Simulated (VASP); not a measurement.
A cell of LiI (rock salt) near equilibrium:

```
LiI
1.0
    0.00000     3.01000     3.01000
    3.01000     0.00000     3.01000
    3.01000     3.01000     0.00000
Li I
1 1
Cartesian
  0.00000   0.00000   0.00000
  3.01000   3.01000   3.01000
```

Level of theory: PBE GGA, VASP's PBE PAW potentials (set 64) (plane waves; VASP).

Unless said otherwise, spin-orbit coupling is left out, though it shifts the bands of the heavy elements here.

| run | ΔE (meV/atom) | σxx | σyy | σzz | largest shear component, with its sign (GPa) | largest force (eV/Å) | gap (eV) |
|---|---|---|---|---|---|---|---|
| as it is | 0.0 | -0.04 | -0.04 | -0.04 | 0.00 | 0.000 | 4.26 |
| after one change | 0.5 | -0.03 | -0.05 | -0.03 | 0.29 | 0.000 | 4.19 |
Stress is in GPa, positive when the cell is compressed; gaps are those on the k-mesh, and 0.00 means metallic.

Q: Name the change that produced these shifts.
A) uniaxial strain of -1.5 % along x
B) isotropic strain of +2.0 %
C) shear strain γ_xz = -2.0 %

A: C, shear strain γ_xz = -2.0 %

The compound is LiI in the rock salt structure. The cell was not relaxed at this level.
